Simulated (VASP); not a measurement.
Ge5I, 12 atoms in the cell. The cell holds a slab with vacuum, 12 atoms: a = 4.013 Å, b = 4.013 Å, c = 33.024 Å, α = 90.00°, β = 90.00°, γ = 120.00°. The cell was built by a generator and needn't be a form met in nature.

* Program: VASP 6.6.1
* Task: work function
* Functional: PBEsol
* Potentials or basis: VASP PAW PBE potentials, release 64 (Ge_d, I)
* Cutoff: 520 eV
* k mesh: 7 × 7 × 1
* Occupations: gaussian, width 0.03 eV
* Spin: no spin polarisation
* Dipole correction: yes
* Further INCAR settings: ALGO = Normal; EDIFF = 1e-07

Potentials or basis: VASP PAW PBE potentials, release 64 (Ge_d, I).

Command:

```sh
$ cat potpaw_PBE.64/Ge_d/POTCAR potpaw_PBE.64/I/POTCAR > POTCAR
$ mpirun -np 4 vasp_std > vasp.out
```

Hardware: 4 MPI ranks on Intel(R) Xeon(R) 6975P-C (Granite Rapids) (shared host).

Task: Estimate the wall time of this run.

Result: Wall time 2.8 min on 4 MPI ranks on Intel(R) Xeon(R) 6975P-C (Granite Rapids), with other jobs on the host, peak memory 0.68 GiB a rank. Counts: scf iterations 27, k points 8.
